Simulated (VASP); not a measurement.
# Cu5C2 in VASP: notebook

Aim: see how the results for Cu5C2 move with the level of theory and the settings. Levels: LDA, PBE, PBE+D3(BJ). Tasks: single point.

Program: VASP 6.6.1. These are calculated values, not measurements. Logs are shortened: lines on timing, memory, paths and dates and some standing lists are left out, and cuts for length are marked.

### 1 The slab as given

The cell holds a slab with vacuum, 7 atoms: a = 2.556 Å, b = 2.556 Å, c = 23.548 Å, α = 90.00°, β = 90.00°, γ = 120.00°.

The cell was built by a generator and needn't be a form met in nature.

### 2 Single point, LDA

File INCAR:

```
SYSTEM = Cu5C2
PREC = Accurate
ENCUT = 520
EDIFF = 1E-7
ISMEAR = -1
SIGMA = 0.05
LREAL = .FALSE.
LASPH = .TRUE.
NELM = 100
ALGO = Normal
ISIF = 2
LWAVE = .FALSE.
LCHARG = .FALSE.
NBANDS = 40
```

File KPOINTS:

```
Automatic mesh
0
G
  12 12 1
  0 0 0
```

File POSCAR:

```
Cu5C2
1.0
    2.5560000000      0.0000000000      0.0000000000
   -1.2780000000      2.2135609321      0.0000000000
    0.0000000000      0.0000000000     23.5480000000
Cu C
5 2
Direct
    0.0000000000      0.0000000000      0.2760319348
    0.3333333333      0.6666666667      0.3646594191
    0.6666666667      0.3333333333      0.4532869033
    0.0000000000      0.0000000000      0.5419143876
    0.3333333333      0.6666666667      0.6305418719
    0.3333333333      0.6666666667      0.7239680652
    0.6666666667      0.3333333333      0.7239680652
```

Potentials or basis: VASP PAW LDA potentials, release 64 (Cu, C).

Run with:

```sh
> cat potpaw_LDA.64/Cu/POTCAR potpaw_LDA.64/C/POTCAR > POTCAR
> mpirun -np 1 vasp_std > vasp.out
```

OUTCAR:

```text
SYSTEM = Cu5C2
   PREC = Accurate
   ENCUT = 520
   EDIFF = 1E-7
   ISMEAR = -1
   LREAL = .FALSE.
   LASPH = .TRUE.
   NELM = 100
   ISIF = 2

 ion  position               nearest neighbor table
   1  0.000  0.000  0.276-   2 2.56   2 2.56   2 2.56
   2  0.333  0.667  0.365-   3 2.56   3 2.56   3 2.56   1 2.56   1 2.56   1 2.56
   3  0.667  0.333  0.453-   2 2.56   2 2.56   2 2.56   4 2.56   4 2.56   4 2.56
   4  0.000  0.000  0.542-   5 2.56   3 2.56   5 2.56   3 2.56   5 2.56   3 2.56
   5  0.333  0.667  0.631-   6 2.20   4 2.56   4 2.56   4 2.56
   6  0.333  0.667  0.724-   7 1.48   7 1.48   7 1.48   5 2.20
   7  0.667  0.333  0.724-   6 1.48   6 1.48   6 1.48

  LATTYP: Found a hexagonal cell.
 ALAT       =     2.5560000000
 C/A-ratio  =     9.2128325509

  Lattice vectors:

 A1 = (   2.5560000000,   0.0000000000,   0.0000000000)
 A2 = (  -1.2780000000,   2.2135609321,   0.0000000000)
 A3 = (   0.0000000000,   0.0000000000,  23.5480000000)

Analysis of symmetry for initial positions (statically):
=====================================================================
 Subroutine PRICEL returns:
 Original cell was already a primitive cell.

 Routine SETGRP: Setting up the symmetry group for a
 hexagonal supercell.

 Subroutine GETGRP returns: Found  6 space group operations
 (whereof  6 operations were pure point group operations)
 out of a pool of 24 trial point group operations.

The static configuration has the point symmetry C_3v.

Analysis of symmetry for dynamics (positions and initial velocities):
=====================================================================
 Subroutine PRICEL returns:
 Original cell was already a primitive cell.

 Routine SETGRP: Setting up the symmetry group for a
 hexagonal supercell.

 Subroutine GETGRP returns: Found  6 space group operations
 (whereof  6 operations were pure point group operations)
 out of a pool of 24 trial point group operations.

The dynamic configuration has the point symmetry C_3v.

 Subroutine INISYM returns: Found  6 space group operations
 (whereof  6 operations are pure point group operations),
 and found     1 'primitive' translations

----------------------------------------------------------------------------------------

                                     Primitive cell

  volume of cell :     133.2313

  direct lattice vectors                    reciprocal lattice vectors
     2.556000000  0.000000000  0.000000000     0.391236307  0.225880387  0.000000000
    -1.278000000  2.213560932  0.000000000     0.000000000  0.451760774  0.000000000
     0.000000000  0.000000000 23.548000000     0.000000000  0.000000000  0.042466452

  length of vectors
     2.556000000  2.556000000 23.548000000     0.451760774  0.451760774  0.042466452

  position of ions in fractional coordinates (direct lattice)
     0.000000000  0.000000000  0.276031935
     0.333333333  0.666666667  0.364659419
     0.666666667  0.333333333  0.453286903
     0.000000000  0.000000000  0.541914388
     0.333333333  0.666666667  0.630541872
     0.333333333  0.666666667  0.723968065
     0.666666667  0.333333333  0.723968065

  ion indices of the primitive-cell ions
   primitive index   ion index
                 1           1
                 2           2
                 3           3
                 4           4
                 5           5
                 6           6
                 7           7

----------------------------------------------------------------------------------------

 KPOINTS: Automatic mesh

Automatic generation of k-mesh.
 Grid dimensions read from file:
 generate k-points for:   12   12    1

 Generating k-lattice:

  Cartesian coordinates                     Fractional coordinates (reciprocal lattice)
     0.032603026  0.018823366  0.000000000     0.083333333  0.000000000  0.000000000
     0.000000000  0.037646731  0.000000000     0.000000000  0.083333333  0.000000000
     0.000000000  0.000000000  0.042466452     0.000000000  0.000000000  1.000000000

  Length of vectors
     0.037646731  0.037646731  0.042466452

  Shift w.r.t. Gamma in fractional coordinates (k-lattice)
     0.000000000  0.000000000  0.000000000

 Subroutine IBZKPT returns following result:
 ===========================================

 Found     19 irreducible k-points:

 Following reciprocal coordinates:
            Coordinates               Weight
  0.000000  0.000000  0.000000      1.000000
  0.083333 -0.000000  0.000000      6.000000
  0.166667 -0.000000  0.000000      6.000000
  0.250000 -0.000000  0.000000      6.000000
  0.333333  0.000000  0.000000      6.000000
  0.416667  0.000000  0.000000      6.000000
[... 11 lines left out ...]
  0.333333  0.250000  0.000000     12.000000
  0.333333  0.333333  0.000000      2.000000
   k-points           NKPTS =     19   k-points in BZ     NKDIM =     19   number of bands    NBANDS=     40
   number of dos      NEDOS =    301   number of ions     NIONS =      7
   total plane-waves  NPLWV =  72000
   dimension x,y,z NGX =    20 NGY =   20 NGZ =  180
   dimension x,y,z NGXF=    40 NGYF=   40 NGZF=  360
   ions per type =               5   2
   NGX,Y,Z   is equivalent  to a cutoff of  13.01, 13.01, 12.71 a.u.
   NGXF,Y,Z  is equivalent  to a cutoff of  26.02, 26.02, 25.42 a.u.
 SYSTEM =  Cu5C2
   PREC   = accura    normal or accurate (medium, high low for compatibility)
   ISTART =      0    job   : 0-new  1-cont  2-samecut
   ICHARG =      2    charge: 1-file 2-atom 10-const
   ISPIN  =      1    spin polarized calculation?
   LNONCOLLINEAR =      F non collinear calculations
   LSORBIT =      F    spin-orbit coupling
   LASPH  =      T    aspherical Exc in radial PAW
   ENCUT  =  520.0 eV  38.22 Ry    6.18 a.u.   4.75  4.75 43.78*2*pi/ulx,y,z
   NELM   =    100;   NELMIN=  2; NELMDL= -5     # of ELM steps
   EDIFF  = 0.1E-06   stopping-criterion for ELM
   LREAL  =      F    real-space projection
   EDIFFG = 0.1E-05   stopping-criterion for IOM
   NSW    =      0    number of steps for IOM
   IBRION =     -1    ionic relax: 0-MD 1-quasi-New 2-CG
   NFREE  =      0    steps in history (QN), initial steepest desc. (CG)
   ISIF   =      2    stress and relaxation
   ISYM   =      2    0-nonsym 1-usesym 2-fastsym
   POTIM  = 0.5000    time-step for ionic-motion
   TEBEG  =    0.0;   TEEND  =   0.0 temperature during run
   PSTRESS=    0.0 pullay stress
   NELECT =      63.0000    total number of electrons
   NUPDOWN=      -1.0000    fix difference up-down
   EMIN   =  10.00;   EMAX   =-10.00  energy-range for DOS
   EFERMI =   0.00;   METHOD = LEGACY
   ISMEAR =    -1;   SIGMA  =   0.05  broadening in eV -4-tet -1-fermi 0-gaus
   EFERMI_NEDOS =   21; number of points for ismear=-14 and -15
   IALGO  =     38    algorithm
   IMIX   =      4    mixing-type and parameters
     AMIX     =   0.40;   BMIX     =  1.00
     AMIX_MAG =   1.60;   BMIX_MAG =  1.00
  volume/ion in A,a.u.               =      19.03       128.44
  Fermi-wavevector in a.u.,A,eV,Ry     =   1.275419  2.410192 22.132512  1.626694
  Thomas-Fermi vector in A             =   2.408132
   LORBIT       =      0    0 simple, 1 ext, 2 COOP (PROOUT), +10 PAW based schemes
   GGA     = CA    functional components
   LHFCALC =     F    Hartree Fock is set to
   AEXX    =    0.0000 exact exchange contribution
   IVDW    =     0    specifies the selected vdW correction
   LEPSILON=     F    determine dielectric tensor
   LRPA    =     F    only Hartree local field effects (RPA)
 non-spin polarized calculation
  energy-cutoff  :      520.00
  volume of cell :      133.23
 maximum number of plane-waves:      3615
 NGX is ok and might be reduce to    20
   NGX =  9   NGY =  9   NGZ = 87

 number of electron      63.0000006 magnetization

 Free energy of the ion-electron system (eV)
  ---------------------------------------------------
  ext. energy  EPLUGINS =         0.00000000
  ---------------------------------------------------
  free energy    TOTEN  =       -42.15463563 eV

  energy without entropy =      -42.13353001  energy(sigma->0) =      -42.14408282

 E-fermi :   1.9956     XC(G=0):  -7.7586

 val. band max:        1.9655748286   @ k =   0.4167   0.1667   0.0000
 cond. band min:       2.0514853243   @ k =   0.4167   0.0833   0.0000
 fundamental gap:      0.0859104957
 Fermi energy:         1.9956219511

 k-point     1 :       0.0000    0.0000    0.0000
  band No.  band energies     occupation
      1     -17.6563      2.00000
      2      -7.4786      2.00000
      3      -6.8520      2.00000
      4      -5.8858      2.00000
      5      -4.5782      2.00000
      6      -3.5185      2.00000
[... 32 lines left out ...]
     39       8.5448      0.00000
     40       8.8330      0.00000

 k-point     2 :       0.0833   -0.0000    0.0000
  band No.  band energies     occupation
      1     -17.5019      2.00000
      2      -7.2788      2.00000
      3      -6.6372      2.00000
      4      -5.6806      2.00000
      5      -4.3866      2.00000
      6      -3.3560      2.00000
[... 32 lines left out ...]
     39       8.5734      0.00000
     40       9.0246      0.00000

 k-point     3 :       0.1667   -0.0000    0.0000
  band No.  band energies     occupation
      1     -17.0406      2.00000
      2      -6.6946      2.00000
      3      -6.0076      2.00000
      4      -5.0887      2.00000
      5      -4.2878      2.00000
      6      -3.8529      2.00000
[... 638 lines left out ...]
  band No.  band energies     occupation
      1     -12.3356      2.00000
      2     -10.5454      2.00000
      3      -8.1618      2.00000
      4      -2.3484      2.00000
      5      -2.2382      2.00000
      6      -2.1682      2.00000
[... 32 lines left out ...]
     39       8.7128      0.00000
     40       9.2793      0.00000

 k-point    19 :       0.3333    0.3333    0.0000
  band No.  band energies     occupation
      1     -11.2500      2.00000
      2     -11.1797      2.00000
      3      -8.9181      2.00000
      4      -2.0429      2.00000
      5      -2.0222      2.00000
      6      -1.9982      2.00000
[... 32 lines left out ...]
     39       8.0764      0.00000
     40       8.7698      0.00000

------------------------ aborting loop because EDIFF is reached ----------------------------------------

  FORCE on cell =-STRESS in cart. coord.  units (eV):
  Direction    XX          YY          ZZ          XY          YZ          ZX
  --------------------------------------------------------------------------------------
  -------------------------------------------------------------------------------------
  Total       -8.7127697     -8.7127697     -4.0498879      0.0000000      0.0000000      0.0000000
  in kB     -104.7756727   -104.7756727    -48.7020488      0.0000000      0.0000000      0.0000000
  external PRESSURE =     -86.0844647 kB  Pullay stress =       0.0000000 kB

 VOLUME and BASIS-vectors are now :
 -----------------------------------------------------------------------------
  energy-cutoff  :      520.00
  volume of cell :      133.23
      direct lattice vectors                 reciprocal lattice vectors
     2.556000000  0.000000000  0.000000000     0.391236307  0.225880387  0.000000000
    -1.278000000  2.213560932  0.000000000     0.000000000  0.451760774  0.000000000
     0.000000000  0.000000000 23.548000000     0.000000000  0.000000000  0.042466452

 POSITION                                       TOTAL-FORCE (eV/Angst)
 -----------------------------------------------------------------------------------
      0.00000      0.00000      6.50000         0.000000      0.000000      0.449063
     -0.00000      1.47571      8.58700         0.000000      0.000000      0.004281
      1.27800      0.73785     10.67400        -0.000000      0.000000     -0.008054
      0.00000      0.00000     12.76100        -0.000000      0.000000      0.167262
     -0.00000      1.47571     14.84800        -0.000000      0.000000     -0.654889
     -0.00000      1.47571     17.04800        -0.000000      0.000000     -0.028927
      1.27800      0.73785     17.04800         0.000000     -0.000000      0.071265
 -----------------------------------------------------------------------------------
    total drift:                                0.000001      0.000001     -0.003341

  FREE ENERGIE OF THE ION-ELECTRON SYSTEM (eV)
  ---------------------------------------------------
  free  energy   TOTEN  =       -42.1546356257 eV

  energy  without entropy=      -42.1335300148  energy(sigma->0) =      -42.14408282
```

It took 3.9 min on 1 thread of Intel Xeon Platinum 8488C (Sapphire Rapids), shared host; peak memory 0.25 GiB.

What came out:

* Free energy: -42.1546 eV
* Largest force: 0.655 eV/Å
* Band gap on the k mesh: none (metal or under the smearing width)

Forces on the atoms (eV/Å):
```
Cu   0.000  0.000  0.449
Cu   0.000  0.000  0.004
Cu   0.000  0.000 -0.008
Cu   0.000  0.000  0.167
Cu   0.000  0.000 -0.655
C    0.000  0.000 -0.029
C    0.000  0.000  0.071
```

### 3 Single point, PBE

INCAR, as its differences from that of step 2:

```diff
@@ -13,2 +13,3 @@
 LCHARG = .FALSE.
+GGA = PE
 NBANDS = 40
```

KPOINTS is that of step 2.

POSCAR is that of step 2.

Potentials or basis: VASP PAW PBE potentials, release 64 (Cu, C).

Run with:

```sh
> cat potpaw_PBE.64/Cu/POTCAR potpaw_PBE.64/C/POTCAR > POTCAR
> mpirun -np 1 vasp_std > vasp.out
```

Wall time 4.5 min (1 thread of Intel Xeon Platinum 8488C (Sapphire Rapids), shared host); peak memory 0.28 GiB.

Results (log left out):

| Quantity | Value |
| --- | --- |
| Free energy | -35.7903 eV |
| Largest force | 0.586 eV/Å |
| Band gap on the k mesh | none (metal or under the smearing width) |

Forces in eV/Å, atoms in the order of the input:
```
Cu   0.000  0.000 -0.045
Cu   0.000  0.000  0.001
Cu   0.000  0.000 -0.008
Cu   0.000  0.000  0.170
Cu   0.000  0.000 -0.586
C    0.000  0.000  0.234
C    0.000  0.000  0.235
```

Levels at points of the mesh, in eV from the Fermi level:
```
           k point  band 28  band 29  band 30  band 31  band 32  band 33  band 34  band 35  band 36  band 37
(0.00, 0.00, 0.00)    -2.03    -2.03    -1.77    -1.77    -1.60    -1.60    -0.62     1.54     3.67     4.38
(0.50, 0.00, 0.00)    -1.46    -1.33    -0.76     0.06     0.76     1.22     1.54     2.26     4.20     5.11
```

### 4 Single point, PBE+D3(BJ)

INCAR, as its differences from that of step 3:

```diff
@@ -14,2 +14,3 @@
 GGA = PE
+IVDW = 12
 NBANDS = 40
```

KPOINTS is that of step 3.

POSCAR is that of step 3.

Run with:

```sh
> cat potpaw_PBE.64/Cu/POTCAR potpaw_PBE.64/C/POTCAR > POTCAR
> mpirun -np 1 vasp_std > vasp.out
```

Wall time 4.4 min (1 thread of Intel Xeon Platinum 8488C (Sapphire Rapids), shared host); peak memory 0.3 GiB.

The run converged. Its results:

| Property | Result |
| --- | --- |
| Free energy | -38.5120 eV |
| Largest force | 0.804 eV/Å |
| Band gap on the k mesh | none (metal or under the smearing width) |
| Dispersion energy per atom | -0.389 eV |

Forces in eV/Å, atoms in the order of the input:
```
Cu   0.000  0.000  0.116
Cu   0.000  0.000  0.094
Cu   0.000  0.000  0.000
Cu   0.000  0.000  0.127
Cu   0.000  0.000 -0.804
C    0.000  0.000  0.181
C    0.000  0.000  0.286
```

Levels at points of the mesh, in eV from the Fermi level:
```csv
k point,band 29,band 30,band 31,band 32,band 33,band 34,band 35,band 36
"(0.00, 0.00, 0.00)",-2.03,-1.77,-1.77,-1.60,-1.60,-0.62,1.54,3.67
"(0.50, 0.00, 0.00)",-1.33,-0.76,0.06,0.76,1.22,1.54,2.26,4.20
```

### 5 Overview

| level | potentials or basis | gap on the mesh (eV) | largest force (eV/Å) |
| --- | --- | --- | --- |
| LDA | VASP PAW LDA potentials, release 64 (Cu, C) | none | 0.65 |
| PBE | VASP PAW PBE potentials, release 64 (Cu, C) | none | 0.59 |
| PBE+D3(BJ) | VASP PAW PBE potentials, release 64 (Cu, C) | none | 0.80 |

Alike in all rows: task single point; no spin polarisation; cell as given; k mesh 12 × 12 × 1; cutoff (eV) 520; smearing fermi-dirac 0.05 eV.

Absolute energies hang on the potentials; compare differences alone.
